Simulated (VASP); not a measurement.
Here is the system:

```yaml
crystal:
  lattice:
    - [3.63632, 0.00000, 0.00000]
    - [0.00000, 3.63632, 0.00000]
    - [0.00000, 0.00000, 25.29243]
  atoms:
    - { symbol: Li, position: [0.00000, 0.50000, 0.35277] }
    - { symbol: Li, position: [0.50000, 0.00000, 0.44544] }
    - { symbol: Li, position: [0.00000, 0.50000, 0.55456] }
    - { symbol: Li, position: [0.50000, 0.00000, 0.64723] }
    - { symbol: Cl, position: [0.00000, 0.50000, 0.44935] }
    - { symbol: Cl, position: [0.50000, 0.00000, 0.34481] }
    - { symbol: Cl, position: [0.00000, 0.50000, 0.65519] }
    - { symbol: Cl, position: [0.50000, 0.00000, 0.55065] }
```

Calculation: PBE GGA, VASP's PBE PAW potentials (set 64) (plane waves; VASP). Settings: PREC = Normal, 450 eV cut-off, 6×6×1 Γ-centred mesh, Gaussian smearing of 0.050 eV, potentials Li_sv Cl.

Question: What does the run give for the energy per atom (σ→0)?

Answer: 
| Property | Result |
|---|---|
| energy per atom (σ→0) | -3.672 eV/atom |

The cell is a thin slab with vacuum, built from LiCl (rock salt): (100) face.
